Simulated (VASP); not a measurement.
# Lu2Se3 (R-3m) in VASP: notebook

Lu2Se3 is run at these levels: PBE; tasks: single point.

Program: VASP 6.6.1. These are calculated values, not measurements. Logs are shortened: lines on timing, memory, paths and dates and some standing lists are left out, and cuts for length are marked.

## Step 1: The cell of the first run

It takes space group R-3m (No. 166, trigonal). The conventional cell has a = 5.372 Å, b = 5.372 Å, c = 17.093 Å, α = 90.00°, β = 90.00°, γ = 120.00°. Within 4.3 Å of Lu (site symmetry 3m) lie 11 Se at 3.28 to 3.86 Å and 3 Lu at 3.29 Å. Within 4.3 Å of Se (site symmetry 3m) lie 7 Se at 3.25 to 3.95 Å and 7 Lu at 3.28 to 3.79 Å. Se (site symmetry -3m) has 6 Se at 3.33 Å and 8 Lu at 3.40 to 3.86 Å within 4.4 Å.

The cell was generated, and may not be a known phase.

## Step 2: Single point, PBE

INCAR reads:

```
SYSTEM = Lu2Se3
PREC = Accurate ; ENCUT = 600
EDIFF = 1E-6 ; ISMEAR = 0
SIGMA = 0.1 ; LREAL = .FALSE.
LASPH = .TRUE. ; NELM = 120
ALGO = Normal ; ISIF = 2
LWAVE = .FALSE. ; LCHARG = .TRUE.
GGA = PE ; LELF = .TRUE.
LVHAR = .TRUE. ; NBANDS = 42
GGA_COMPAT = .FALSE.
```

KPOINTS reads:

```
Automatic mesh
0
G
  6 6 6
  0 0 0
```

POSCAR reads:

```
Lu2Se3
1.0
    2.6858277100      1.5506633500      5.6976201900
   -2.6858277100      1.5506633500      5.6976201900
    0.0000000000     -3.1013267100      5.6976201900
Lu Se
2 3
Direct
    0.8012999900      0.8012999900      0.8012999900
    0.1987000100      0.1987000100      0.1987000100
    0.4050000000      0.4050000000      0.4050000000
    0.5950000000      0.5950000000      0.5950000000
    0.0000000000      0.0000000000      0.0000000000
```

Potentials or basis: VASP PAW PBE potentials, release 64 (Lu, Se).

Started as:

```bash
$ cat potpaw_PBE.64/Lu/POTCAR potpaw_PBE.64/Se/POTCAR > POTCAR
$ mpirun -np 1 vasp_std > vasp.out
```

OUTCAR:

```text
SYSTEM = Lu2Se3
   PREC = Accurate
   ENCUT = 600
   EDIFF = 1E-6
   ISMEAR = 0
   LREAL = .FALSE.
   LASPH = .TRUE.
   NELM = 120
   ISIF = 2
   GGA = PE

 ion  position               nearest neighbor table
   1  0.801  0.801  0.801-   3 3.28   3 3.28   3 3.28   2 3.29   2 3.29   2 3.29
   2  0.199  0.199  0.199-   4 3.28   4 3.28   4 3.28   1 3.29   1 3.29   1 3.29
   3  0.405  0.405  0.405-   1 3.28   1 3.28   1 3.28
   4  0.595  0.595  0.595-   2 3.28   2 3.28   2 3.28
   5  0.000  0.000  0.000-

  LATTYP: Found a trigonal (rhomboedric) cell.
 ALAT       =     6.4869949239
 COS(alpha) =     0.6571539262

  Lattice vectors:

 A1 = (   2.6858277100,   1.5506633500,   5.6976201900)
 A2 = (  -2.6858277100,   1.5506633500,   5.6976201900)
 A3 = (   0.0000000000,  -3.1013267100,   5.6976201900)

Analysis of symmetry for initial positions (statically):
=====================================================================
 Subroutine PRICEL returns:
 Original cell was already a primitive cell.

 Routine SETGRP: Setting up the symmetry group for a
 trigonal (rhombohedral) supercell.

 Subroutine GETGRP returns: Found 12 space group operations
 (whereof 12 operations were pure point group operations)
 out of a pool of 12 trial point group operations.

The static configuration has the point symmetry D_3d.

Analysis of symmetry for dynamics (positions and initial velocities):
=====================================================================
 Subroutine PRICEL returns:
 Original cell was already a primitive cell.

 Routine SETGRP: Setting up the symmetry group for a
 trigonal (rhombohedral) supercell.

 Subroutine GETGRP returns: Found 12 space group operations
 (whereof 12 operations were pure point group operations)
 out of a pool of 12 trial point group operations.

The dynamic configuration has the point symmetry D_3d.

 Subroutine INISYM returns: Found 12 space group operations
 (whereof 12 operations are pure point group operations),
 and found     1 'primitive' translations

----------------------------------------------------------------------------------------

                                     Primitive cell

  volume of cell :     142.3772

  direct lattice vectors                    reciprocal lattice vectors
     2.685827710  1.550663350  5.697620190     0.186162351  0.107480883  0.058503958
    -2.685827710  1.550663350  5.697620190    -0.186162351  0.107480883  0.058503958
     0.000000000 -3.101326710  5.697620190     0.000000000 -0.214961766  0.058503958
[... 88 lines left out ...]
   ENCUT  =  600.0 eV  44.10 Ry    6.64 a.u.  12.96 12.96 12.96*2*pi/ulx,y,z
   NELM   =    120;   NELMIN=  2; NELMDL= -5     # of ELM steps
   EDIFF  = 0.1E-05   stopping-criterion for ELM
   LREAL  =      F    real-space projection
   EDIFFG = 0.1E-04   stopping-criterion for IOM
   NSW    =      0    number of steps for IOM
   IBRION =     -1    ionic relax: 0-MD 1-quasi-New 2-CG
   NFREE  =      0    steps in history (QN), initial steepest desc. (CG)
   ISIF   =      2    stress and relaxation
   ISYM   =      2    0-nonsym 1-usesym 2-fastsym
   POTIM  = 0.5000    time-step for ionic-motion
   TEBEG  =    0.0;   TEEND  =   0.0 temperature during run
   PSTRESS=    0.0 pullay stress
   NELECT =      68.0000    total number of electrons
   NUPDOWN=      -1.0000    fix difference up-down
   EMIN   =  10.00;   EMAX   =-10.00  energy-range for DOS
   EFERMI =   0.00;   METHOD = LEGACY
   ISMEAR =     0;   SIGMA  =   0.10  broadening in eV -4-tet -1-fermi 0-gaus
   EFERMI_NEDOS =   21; number of points for ismear=-14 and -15
   IALGO  =     38    algorithm
   IMIX   =      4    mixing-type and parameters
     AMIX     =   0.40;   BMIX     =  1.00
     AMIX_MAG =   1.60;   BMIX_MAG =  1.00
  volume/ion in A,a.u.               =      28.48       192.16
  Fermi-wavevector in a.u.,A,eV,Ry     =   1.279669  2.418224 22.280259  1.637553
  Thomas-Fermi vector in A             =   2.412141
   LORBIT       =      0    0 simple, 1 ext, 2 COOP (PROOUT), +10 PAW based schemes
   GGA     = PE    functional components
   LHFCALC =     F    Hartree Fock is set to
   AEXX    =    0.0000 exact exchange contribution
   IVDW    =     0    specifies the selected vdW correction
   LEPSILON=     F    determine dielectric tensor
   LRPA    =     F    only Hartree local field effects (RPA)
 non-spin polarized calculation
 Gauss-broadening in eV      SIGMA  =   0.10
  energy-cutoff  :      600.00
  volume of cell :      142.38
 maximum number of plane-waves:      4792
 NGX is ok and might be reduce to    54
   NGX = 25   NGY = 25   NGZ = 25

 number of electron      67.9999998 magnetization

 Free energy of the ion-electron system (eV)
  ---------------------------------------------------
  ext. energy  EPLUGINS =         0.00000000
  ---------------------------------------------------
  free energy    TOTEN  =       -20.65733049 eV

  energy without entropy =      -20.64722004  energy(sigma->0) =      -20.65227526

 E-fermi :   2.6881     XC(G=0):  -9.7281

 val. band max:        2.6484083961   @ k =   0.5000   0.0000  -0.0000
 cond. band min:       2.7065263463   @ k =  -0.3333   0.1667   0.1667
 fundamental gap:      0.0581179501
 Fermi energy:         2.6881110625

 k-point     1 :       0.0000    0.0000    0.0000
  band No.  band energies     occupation
      1     -54.8331      2.00000
      2     -54.8056      2.00000
      3     -25.5319      2.00000
      4     -25.5319      2.00000
      5     -25.4387      2.00000
      6     -25.4271      2.00000
[... 1069 lines left out ...]
     41       5.4413      0.00000
     42       5.7763      0.00000

 [... further k-points ...]
[... 5 lines left out ...]
  --------------------------------------------------------------------------------------
  -------------------------------------------------------------------------------------
  Total       -5.8508847     -5.8508847    -11.6836448      0.0000000      0.0000000      0.0000000
  in kB      -65.8402850    -65.8402851   -131.4766128      0.0000000      0.0000001      0.0000000
  external PRESSURE =     -87.7190610 kB  Pullay stress =       0.0000000 kB

 VOLUME and BASIS-vectors are now :
 -----------------------------------------------------------------------------
  energy-cutoff  :      600.00
  volume of cell :      142.38
      direct lattice vectors                 reciprocal lattice vectors
     2.685827710  1.550663350  5.697620190     0.186162351  0.107480883  0.058503958
    -2.685827710  1.550663350  5.697620190    -0.186162351  0.107480883  0.058503958
     0.000000000 -3.101326710  5.697620190     0.000000000 -0.214961766  0.058503958

 POSITION                                       TOTAL-FORCE (eV/Angst)
 -----------------------------------------------------------------------------------
      0.00000     -0.00000     13.69651        -0.000000      0.000000     -1.383441
      0.00000     -0.00000      3.39635        -0.000000     -0.000000      1.383441
      0.00000     -0.00000      6.92261        -0.000000     -0.000000      0.399387
      0.00000     -0.00000     10.17025        -0.000000      0.000000     -0.399387
      0.00000      0.00000      0.00000         0.000000      0.000000      0.000000
 -----------------------------------------------------------------------------------
    total drift:                               -0.000000     -0.000000      0.000000

  FREE ENERGIE OF THE ION-ELECTRON SYSTEM (eV)
  ---------------------------------------------------
  free  energy   TOTEN  =       -20.6573304892 eV

  energy  without entropy=      -20.6472200408  energy(sigma->0) =      -20.65227526
```

OSZICAR:

```text
N       E                     dE             d eps       ncg     rms          rms(c)
DAV:   1     0.606833622675E+03    0.60683E+03   -0.28331E+04  3790   0.511E+03
DAV:   2     0.796099142374E+02   -0.52722E+03   -0.50472E+03  3064   0.800E+02
DAV:   3    -0.100848372800E+02   -0.89695E+02   -0.86633E+02  2968   0.182E+02
DAV:   4    -0.214199070257E+02   -0.11335E+02   -0.11042E+02  4008   0.521E+01
DAV:   5    -0.222326196395E+02   -0.81271E+00   -0.80861E+00  3976   0.116E+01    0.953E+00
DAV:   6    -0.209412661767E+02    0.12914E+01   -0.13655E+01  4446   0.329E+01    0.434E+00
DAV:   7    -0.207121302895E+02    0.22914E+00   -0.34201E+00  3800   0.723E+00    0.251E+00
DAV:   8    -0.206565858860E+02    0.55544E-01   -0.35048E-01  3654   0.256E+00    0.730E-01
DAV:   9    -0.206565888720E+02   -0.29860E-05   -0.47187E-02  4080   0.104E+00    0.307E-01
DAV:  10    -0.206569832473E+02   -0.39438E-03   -0.51019E-03  3730   0.393E-01    0.135E-01
DAV:  11    -0.206573300526E+02   -0.34681E-03   -0.70246E-04  3584   0.159E-01    0.380E-02
DAV:  12    -0.206573284895E+02    0.15631E-05   -0.25996E-04  3778   0.778E-02    0.216E-02
DAV:  13    -0.206573303493E+02   -0.18598E-05   -0.36503E-05  3448   0.328E-02    0.543E-03
DAV:  14    -0.206573304892E+02   -0.13988E-06   -0.23528E-06  2768   0.774E-03
   1 F= -.20657330E+02 E0= -.20652275E+02  d E =-.101104E-01
```

It took 6.4 min on 1 thread of Intel Xeon Platinum 8375C at 2.90GHz (Ice Lake), shared host; peak memory 0.53 GiB.

What came out:

```yaml
Free_energy: -20.6573 eV
Pressure: -8.8 GPa
Largest_force: 1.383 eV/Å
Band_gap_on_the_k_mesh: zero (bands 34 and 35 overlap by 0.75 eV)
```

Forces in eV/Å, atoms in the order of the input:
```
Lu   0.000  0.000 -1.383
Lu   0.000  0.000  1.383
Se   0.000  0.000  0.399
Se   0.000  0.000 -0.399
Se   0.000  0.000  0.000
```

Levels at points of the mesh, in eV from the Fermi level:
```csv
k point,band 31,band 32,band 33,band 34,band 35,band 36,band 37,band 38
"(0.00, 0.00, 0.00)",-2.49,-1.21,-0.93,-0.93,-0.47,0.87,0.87,1.61
"(0.50, 0.00, 0.00)",-2.03,-0.69,-0.04,0.28,0.42,0.52,0.70,1.71
"(0.50, 0.50, 0.00)",-1.76,-1.37,-0.53,-0.47,0.20,0.90,1.22,1.49
"(0.50, 0.50, 0.50)",-2.19,-1.58,-0.31,-0.31,0.50,0.50,0.85,1.16
```

Caveat: the stress differs along the axes, from -13 to -7 GPa; spin-orbit coupling is left out, which moves the levels of the heavy elements; forces of over 1 eV/Å act on the atoms, so gaps and moduli don't describe the material at rest.

## Step 3: Single point, PBE

This run uses another cell than the first one, of 30.77 Å³/atom.

INCAR reads:

```
ALGO     = Normal         # electronic algorithm
EDIFF    = 1E-6           # SCF threshold, eV
ENCUT    = 600            # plane-wave cutoff, eV
GGA      = PE             # functional
GGA_COMPAT= F            
ISIF     = 2              # what is computed and relaxed
ISMEAR   = 0              # smearing method
LASPH    = T              # aspherical terms in the spheres
LCHARG   = F              # write CHGCAR
LREAL    = F              # projectors in reciprocal space
LWAVE    = F              # write WAVECAR
NBANDS   = 42             # bands
NELM     = 120            # most SCF steps
PREC     = Accurate       # precision mode
SIGMA    = 0.1            # smearing width, eV
```

KPOINTS reads:

```
k-points
0
Gamma
  6 6 6
```

POSCAR reads:

```
Lu2Se3
1.0
    2.0268237387      1.1701872280     10.8122240456
   -2.0268237387      1.1701872280     10.8122240456
    0.0000000000     -2.3403744655     10.8122240445
Lu Se
2 3
Direct
    0.7239556130      0.7239556130      0.7239556130
    0.2760443870      0.2760443870      0.2760443870
    0.4327289884      0.4327289884      0.4327289884
    0.5672710116      0.5672710116      0.5672710116
    0.0000000000      0.0000000000      0.0000000000
```

Potentials or basis: VASP PAW PBE potentials, release 64 (Lu, Se).

Started as:

```bash
$ cat potpaw_PBE.64/Lu/POTCAR potpaw_PBE.64/Se/POTCAR > POTCAR
$ mpirun -np 1 vasp_std > vasp.out
```

It took 38 min on 1 thread of Intel Xeon Platinum 8375C at 2.90GHz (Ice Lake), shared host; peak memory 1.2 GiB.

It converged, with:

| Quantity | Value |
| --- | --- |
| Free energy | -28.2334 eV |
| Pressure | 0.1 GPa |
| Largest force | 0.028 eV/Å |
| Band gap on the k mesh | 1.93 eV (least direct gap 2.47 eV) |

Forces in eV/Å, atoms in the order of the input:
```
Lu   0.000  0.000 -0.021
Lu   0.000  0.000  0.021
Se   0.000  0.000  0.028
Se   0.000  0.000 -0.028
Se   0.000  0.000  0.000
```

Levels at points of the mesh, in eV from the valence-band top:
```csv
k point,band 31,band 32,band 33,band 34,band 35,band 36,band 37,band 38
"(0.00, 0.00, 0.00)",-0.86,-0.16,-0.02,-0.02,2.53,3.04,3.04,3.85
"(0.50, 0.00, 0.00)",-0.98,-0.89,-0.85,-0.71,2.02,3.20,4.17,4.46
"(0.50, 0.50, 0.00)",-1.24,-0.86,-0.74,-0.54,1.93,3.24,4.17,4.56
"(0.50, 0.50, 0.50)",-0.88,-0.54,0.00,0.00,2.54,3.04,3.04,3.85
```

Caveat: spin-orbit coupling is left out, which moves the levels of the heavy elements.

The gap in the log of VASP goes by the Fermi energy; the results here count the filled bands.